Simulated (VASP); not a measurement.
# Sr3Pb (Pm-3m) in VASP: further runs

Sr3Pb is run at these levels: PBEsol; tasks: single point.

All numbers are computed with VASP 6.6.1; they aren't measurements. Logs are shortened: lines on timing, memory, paths and dates and some standing lists are left out, and cuts for length are marked.

**1. The cell of the first run**

The structure is cubic, space group Pm-3m (No. 221). Conventional cell: a = 5.253 Å, b = 5.253 Å, c = 5.253 Å, α = 90.00°, β = 90.00°, γ = 90.00°. Sr (site symmetry 4/mmm) has 8 Sr at 3.71 Å and 4 Pb at 3.71 Å within 4.9 Å. Within 4.9 Å of Pb (site symmetry m-3m) lie 12 Sr at 3.71 Å.

**2. Single point, PBEsol (36.24 Å³/atom)**

The input, INCAR:

```
ALGO = Fast ; EDIFF = 1E-7
ENCUT = 520 ; GGA = PS
ISIF = 2 ; ISMEAR = 0
LASPH = True ; LCHARG = False
LREAL = False ; LWAVE = False
NBANDS = 30 ; NELM = 60
PREC = Accurate ; SIGMA = 0.05
```

The input, KPOINTS:

```
k-points
0
Gamma
  6 6 6
```

The input, POSCAR:

```
Sr3Pb
1.0
    5.2531297404      0.0000000000      0.0000000000
    0.0000000000      5.2531297404      0.0000000000
    0.0000000000      0.0000000000      5.2531297404
Sr Pb
3 1
Direct
    0.0000000000      0.5000000000      0.5000000000
    0.5000000000      0.5000000000      0.0000000000
    0.5000000000      0.0000000000      0.5000000000
    0.0000000000      0.0000000000      0.0000000000
```

Potentials or basis: VASP PAW PBE potentials, release 64 (Sr_sv, Pb_d).

The run is started by

```console
$ cat potpaw_PBE.64/Sr_sv/POTCAR potpaw_PBE.64/Pb_d/POTCAR > POTCAR
$ mpirun -np 1 vasp_std > vasp.out
```

OUTCAR:

```text
EDIFF = 1E-7
   ENCUT = 520
   GGA = PS
   ISIF = 2
   ISMEAR = 0
   LASPH = True
   LREAL = False
   NELM = 60
   PREC = Accurate

 ion  position               nearest neighbor table
   1  0.000  0.500  0.500-   2 3.71   3 3.71   4 3.71   2 3.71   4 3.71   3 3.71   4 3.71   4 3.71
                             2 3.71   3 3.71   2 3.71   3 3.71
   2  0.500  0.500  0.000-   1 3.71   3 3.71   4 3.71   1 3.71   3 3.71   3 3.71   4 3.71   3 3.71
                             1 3.71   4 3.71   1 3.71   4 3.71
   3  0.500  0.000  0.500-   1 3.71   2 3.71   4 3.71   2 3.71   4 3.71   1 3.71   2 3.71   2 3.71
                             1 3.71   4 3.71   4 3.71   1 3.71
   4  0.000  0.000  0.000-   1 3.71   2 3.71   3 3.71   1 3.71   3 3.71   1 3.71   2 3.71   1 3.71
                             2 3.71   3 3.71   3 3.71   2 3.71

  LATTYP: Found a simple cubic cell.
 ALAT       =     5.2531297404

  Lattice vectors:

 A1 = (   5.2531297404,   0.0000000000,   0.0000000000)
 A2 = (   0.0000000000,   5.2531297404,   0.0000000000)
 A3 = (   0.0000000000,   0.0000000000,   5.2531297404)

Analysis of symmetry for initial positions (statically):
=====================================================================
 Subroutine PRICEL returns:
 Original cell was already a primitive cell.

 Routine SETGRP: Setting up the symmetry group for a
 simple cubic supercell.

 Subroutine GETGRP returns: Found 48 space group operations
 (whereof 48 operations were pure point group operations)
 out of a pool of 48 trial point group operations.

The static configuration has the point symmetry O_h .

Analysis of symmetry for dynamics (positions and initial velocities):
=====================================================================
 Subroutine PRICEL returns:
 Original cell was already a primitive cell.

 Routine SETGRP: Setting up the symmetry group for a
 simple cubic supercell.

 Subroutine GETGRP returns: Found 48 space group operations
 (whereof 48 operations were pure point group operations)
 out of a pool of 48 trial point group operations.

The dynamic configuration has the point symmetry O_h .

 Subroutine INISYM returns: Found 48 space group operations
 (whereof 48 operations are pure point group operations),
 and found     1 'primitive' translations

----------------------------------------------------------------------------------------

                                     Primitive cell

  volume of cell :     144.9621

  direct lattice vectors                    reciprocal lattice vectors
     5.253129740  0.000000000  0.000000000     0.190362707  0.000000000  0.000000000
     0.000000000  5.253129740  0.000000000     0.000000000  0.190362707  0.000000000
     0.000000000  0.000000000  5.253129740     0.000000000  0.000000000  0.190362707

  length of vectors
     5.253129740  5.253129740  5.253129740     0.190362707  0.190362707  0.190362707

  position of ions in fractional coordinates (direct lattice)
     0.000000000  0.500000000  0.500000000
     0.500000000  0.500000000  0.000000000
     0.500000000  0.000000000  0.500000000
     0.000000000  0.000000000  0.000000000

  ion indices of the primitive-cell ions
   primitive index   ion index
                 1           1
                 2           2
                 3           3
                 4           4

----------------------------------------------------------------------------------------

 KPOINTS: k-points

Automatic generation of k-mesh.
 Grid dimensions read from file:
 generate k-points for:    6    6    6

 Generating k-lattice:

  Cartesian coordinates                     Fractional coordinates (reciprocal lattice)
     0.031727118  0.000000000  0.000000000     0.166666667  0.000000000  0.000000000
     0.000000000  0.031727118  0.000000000     0.000000000  0.166666667  0.000000000
     0.000000000  0.000000000  0.031727118     0.000000000  0.000000000  0.166666667

  Length of vectors
     0.031727118  0.031727118  0.031727118

  Shift w.r.t. Gamma in fractional coordinates (k-lattice)
     0.000000000  0.000000000  0.000000000

 Subroutine IBZKPT returns following result:
 ===========================================

 Found     20 irreducible k-points:

 Following reciprocal coordinates:
            Coordinates               Weight
  0.000000  0.000000  0.000000      1.000000
  0.166667  0.000000  0.000000      6.000000
  0.333333  0.000000  0.000000      6.000000
  0.500000  0.000000  0.000000      3.000000
  0.166667  0.166667  0.000000     12.000000
  0.333333  0.166667  0.000000     24.000000
[... 12 lines left out ...]
  0.500000  0.500000  0.333333      6.000000
  0.500000  0.500000  0.500000      1.000000
   k-points           NKPTS =     20   k-points in BZ     NKDIM =     20   number of bands    NBANDS=     30
   number of dos      NEDOS =    301   number of ions     NIONS =      4
   total plane-waves  NPLWV =  64000
   dimension x,y,z NGX =    40 NGY =   40 NGZ =   40
   dimension x,y,z NGXF=    80 NGYF=   80 NGZF=   80
   ions per type =               3   1
   NGX,Y,Z   is equivalent  to a cutoff of  12.66, 12.66, 12.66 a.u.
   NGXF,Y,Z  is equivalent  to a cutoff of  25.32, 25.32, 25.32 a.u.
 SYSTEM =  unknown system
   PREC   = accura    normal or accurate (medium, high low for compatibility)
   ISTART =      0    job   : 0-new  1-cont  2-samecut
   ICHARG =      2    charge: 1-file 2-atom 10-const
   ISPIN  =      1    spin polarized calculation?
   LNONCOLLINEAR =      F non collinear calculations
   LSORBIT =      F    spin-orbit coupling
   LASPH  =      T    aspherical Exc in radial PAW
   ENCUT  =  520.0 eV  38.22 Ry    6.18 a.u.   9.77  9.77  9.77*2*pi/ulx,y,z
   NELM   =     60;   NELMIN=  2; NELMDL= -5     # of ELM steps
   EDIFF  = 0.1E-06   stopping-criterion for ELM
   LREAL  =      F    real-space projection
   EDIFFG = 0.1E-05   stopping-criterion for IOM
   NSW    =      0    number of steps for IOM
   IBRION =     -1    ionic relax: 0-MD 1-quasi-New 2-CG
   NFREE  =      0    steps in history (QN), initial steepest desc. (CG)
   ISIF   =      2    stress and relaxation
   ISYM   =      2    0-nonsym 1-usesym 2-fastsym
   POTIM  = 0.5000    time-step for ionic-motion
   TEBEG  =    0.0;   TEEND  =   0.0 temperature during run
   PSTRESS=    0.0 pullay stress
   NELECT =      44.0000    total number of electrons
   NUPDOWN=      -1.0000    fix difference up-down
   EMIN   =  10.00;   EMAX   =-10.00  energy-range for DOS
   EFERMI =   0.00;   METHOD = LEGACY
   ISMEAR =     0;   SIGMA  =   0.05  broadening in eV -4-tet -1-fermi 0-gaus
   EFERMI_NEDOS =   21; number of points for ismear=-14 and -15
   IALGO  =     68    algorithm
   IMIX   =      4    mixing-type and parameters
     AMIX     =   0.40;   BMIX     =  1.00
     AMIX_MAG =   1.60;   BMIX_MAG =  1.00
  volume/ion in A,a.u.               =      36.24       244.56
  Fermi-wavevector in a.u.,A,eV,Ry     =   1.100207  2.079089 16.469235  1.210455
  Thomas-Fermi vector in A             =   2.236614
   LORBIT       =      0    0 simple, 1 ext, 2 COOP (PROOUT), +10 PAW based schemes
   GGA     = PS    functional components
   LHFCALC =     F    Hartree Fock is set to
   AEXX    =    0.0000 exact exchange contribution
   IVDW    =     0    specifies the selected vdW correction
   LEPSILON=     F    determine dielectric tensor
   LRPA    =     F    only Hartree local field effects (RPA)
 non-spin polarized calculation
 RMM-DIIS sequential band-by-band and
 Gauss-broadening in eV      SIGMA  =   0.05
  energy-cutoff  :      520.00
  volume of cell :      144.96
 maximum number of plane-waves:      3948
 NGX is ok and might be reduce to    40
   NGX = 19   NGY = 19   NGZ = 19

 number of electron      43.9999996 magnetization

 Free energy of the ion-electron system (eV)
  ---------------------------------------------------
  ext. energy  EPLUGINS =         0.00000000
  ---------------------------------------------------
  free energy    TOTEN  =       -10.85805622 eV

  energy without entropy =      -10.85436933  energy(sigma->0) =      -10.85621277

 E-fermi :   3.4689     XC(G=0):  -8.9767

 val. band max:        3.4537077280   @ k =   0.3333   0.3333   0.3333
 cond. band min:       3.4717836333   @ k =   0.5000   0.3333   0.3333
 fundamental gap:      0.0180759053
 Fermi energy:         3.4688599692

 k-point     1 :       0.0000    0.0000    0.0000
  band No.  band energies     occupation
      1     -32.4159      2.00000
      2     -32.3281      2.00000
      3     -32.3281      2.00000
      4     -14.6987      2.00000
      5     -14.6987      2.00000
      6     -14.6987      2.00000
[... 22 lines left out ...]
     29       7.5138      0.00000
     30       7.5138      0.00000

 k-point     2 :       0.1667    0.0000    0.0000
  band No.  band energies     occupation
      1     -32.4107      2.00000
      2     -32.3332      2.00000
      3     -32.3280      2.00000
      4     -14.6807      2.00000
      5     -14.6807      2.00000
      6     -14.6711      2.00000
[... 22 lines left out ...]
     29       7.2237      0.00000
     30       7.6455      0.00000

 k-point     3 :       0.3333    0.0000    0.0000
  band No.  band energies     occupation
      1     -32.3973      2.00000
      2     -32.3466      2.00000
      3     -32.3279      2.00000
      4     -14.6373      2.00000
      5     -14.6373      2.00000
      6     -14.5921      2.00000
[... 22 lines left out ...]
     29       6.6745      0.00000
     30       7.3928      0.00000

 k-point     4 :       0.5000    0.0000    0.0000
  band No.  band energies     occupation
      1     -32.3865      2.00000
      2     -32.3573      2.00000
      3     -32.3278      2.00000
      4     -14.6093      2.00000
      5     -14.6093      2.00000
      6     -14.4918      2.00000
[... 484 lines left out ...]
     29       6.6172      0.00000
     30       6.9659      0.00000

 k-point    19 :       0.5000    0.5000    0.3333
  band No.  band energies     occupation
      1     -32.3568      2.00000
      2     -32.3568      2.00000
      3     -32.3568      2.00000
      4     -14.8487      2.00000
      5     -14.6541      2.00000
      6     -14.6219      2.00000
[... 22 lines left out ...]
     29       6.4774      0.00000
     30       6.9806      0.00000

 k-point    20 :       0.5000    0.5000    0.5000
  band No.  band energies     occupation
      1     -32.3567      2.00000
      2     -32.3567      2.00000
      3     -32.3567      2.00000
      4     -14.8862      2.00000
      5     -14.6512      2.00000
      6     -14.6512      2.00000
[... 22 lines left out ...]
     29       6.3751      0.00000
     30       7.0933      0.00000

------------------------ aborting loop because EDIFF is reached ----------------------------------------

  FORCE on cell =-STRESS in cart. coord.  units (eV):
  Direction    XX          YY          ZZ          XY          YZ          ZX
  --------------------------------------------------------------------------------------
  -------------------------------------------------------------------------------------
  Total        0.9156989      0.9156989      0.9156989     -0.0000000     -0.0000000     -0.0000000
  in kB       10.1206611     10.1206611     10.1206611     -0.0000000     -0.0000000     -0.0000000
  external PRESSURE =      10.1206611 kB  Pullay stress =       0.0000000 kB

 VOLUME and BASIS-vectors are now :
 -----------------------------------------------------------------------------
  energy-cutoff  :      520.00
  volume of cell :      144.96
      direct lattice vectors                 reciprocal lattice vectors
     5.253129740  0.000000000  0.000000000     0.190362707  0.000000000  0.000000000
     0.000000000  5.253129740  0.000000000     0.000000000  0.190362707  0.000000000
     0.000000000  0.000000000  5.253129740     0.000000000  0.000000000  0.190362707

 POSITION                                       TOTAL-FORCE (eV/Angst)
 -----------------------------------------------------------------------------------
      0.00000      2.62656      2.62656         0.000000      0.000000      0.000000
      2.62656      2.62656      0.00000         0.000000      0.000000      0.000000
      2.62656      0.00000      2.62656         0.000000      0.000000      0.000000
      0.00000      0.00000      0.00000         0.000000      0.000000      0.000000
 -----------------------------------------------------------------------------------
    total drift:                               -0.000000     -0.000000     -0.000000

  FREE ENERGIE OF THE ION-ELECTRON SYSTEM (eV)
  ---------------------------------------------------
  free  energy   TOTEN  =       -10.8580562211 eV

  energy  without entropy=      -10.8543693269  energy(sigma->0) =      -10.85621277
```

It took 5.2 min on 1 thread of Intel Xeon 8259CL, shared host; peak memory 0.28 GiB.

What came out:

| Item | Value |
| --- | --- |
| Free energy | -10.8581 eV |
| Pressure | 1.0 GPa |
| Band gap on the k mesh | zero (bands 22 and 23 overlap by 0.65 eV) |

Levels at points of the mesh, in eV from the Fermi level:
| k point | band 18 | band 19 | band 20 | band 21 | band 22 | band 23 | band 24 | band 25 | band 26 | band 27 |
| --- | --- | --- | --- | --- | --- | --- | --- | --- | --- | --- |
| (0.00, 0.00, 0.00) | -8.20 | -2.19 | 0.05 | 0.05 | 0.10 | 0.10 | 0.10 | 0.76 | 0.76 | 0.76 |
| (0.50, 0.00, 0.00) | -7.81 | -3.01 | -0.64 | -0.64 | -0.53 | 1.13 | 1.18 | 1.27 | 1.99 | 1.99 |
| (0.50, 0.50, 0.00) | -7.68 | -2.12 | -2.12 | -0.88 | -0.43 | 1.31 | 1.31 | 1.31 | 2.26 | 2.26 |
| (0.50, 0.50, 0.50) | -7.77 | -0.94 | -0.94 | -0.94 | -0.54 | -0.54 | -0.54 | 1.29 | 2.77 | 2.77 |

Caveat: the PAW data sets were made with another functional, which shifts forces and pressure a little; spin-orbit coupling is left out, which moves the levels of the heavy elements.

(Continued in part 2 of 2.)
